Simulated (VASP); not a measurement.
A convergence study with VASP on Ti (hcp): a few settings are varied, all else stays as given below, so the limit is that of these other settings. The cell's lengths are 1 % over those of the tabulated start and one atom is moved, so it is off equilibrium.

```xyz
2
Lattice="1.4897 -2.5803 0.0000 1.4897 2.5803 0.0000 0.0000 0.0000 4.7268" Properties=species:S:1:pos:R:3 pbc="T T T"
Ti     1.4898     0.8601     1.1817
Ti     1.5504    -0.8601     3.5451
```

Calculation: PBE GGA, VASP's PBE PAW potentials (set 64) (plane waves; VASP 6.6.1). The last row used: LREAL = Auto, 600 eV cut-off, 12×12×7 Γ-centred mesh, first-order Methfessel-Paxton smearing of 0.10 eV, potentials Ti_sv.

```tsv
setting	E (eV/atom)	pressure (GPa)	largest force (eV/Å)	plane waves
ENCUT = 300, LREAL = .FALSE., PREC = Normal	-7.8039	-4.81	0.095	446
ENCUT = 400, LREAL = .FALSE., PREC = Normal	-7.8144	-5.44	0.093	687
ENCUT = 500, LREAL = .FALSE., PREC = Normal	-7.8220	-4.78	0.093	941
ENCUT = 600, LREAL = .FALSE., PREC = Normal	-7.8219	-4.74	0.093	1230
ENCUT = 500, LREAL = .FALSE., PREC = Accurate	-7.8220	-4.79	0.093	941
ENCUT = 600, LREAL = .FALSE., PREC = Accurate	-7.8219	-4.74	0.093	1230
ENCUT = 300, LREAL = Auto, PREC = Normal	-7.8042	-4.81	0.095	446
ENCUT = 400, LREAL = Auto, PREC = Normal	(withheld)	(withheld)	(withheld)	687
ENCUT = 500, LREAL = Auto, PREC = Normal	-7.8227	-5.04	0.080	941
ENCUT = 600, LREAL = Auto, PREC = Normal	-7.8213	-4.67	0.101	1230
ENCUT = 300, LREAL = Auto, PREC = Accurate	-7.8033	-4.83	0.095	446
ENCUT = 400, LREAL = Auto, PREC = Accurate	(withheld)	-5.44	0.093	687
ENCUT = 500, LREAL = Auto, PREC = Accurate	-7.8230	-4.71	0.087	941
ENCUT = 600, LREAL = Auto, PREC = Accurate	-7.8218	-4.75	0.093	1230
```

Q: Fill in the missing entries.

A: 
- ENCUT = 400, LREAL = Auto, PREC = Normal, E (eV/atom): -7.8120
- ENCUT = 400, LREAL = Auto, PREC = Normal, pressure (GPa): -5.43
- ENCUT = 400, LREAL = Auto, PREC = Normal, largest force (eV/Å): 0.092
- ENCUT = 400, LREAL = Auto, PREC = Accurate, E (eV/atom): -7.8139

Left out are rungs that failed or repeat a setting and relaxations that didn't move; long series are thinned to 24 rows.

The compound is Ti in the hcp structure. The cell was not relaxed at this level, it is distorted from the ideal structure.
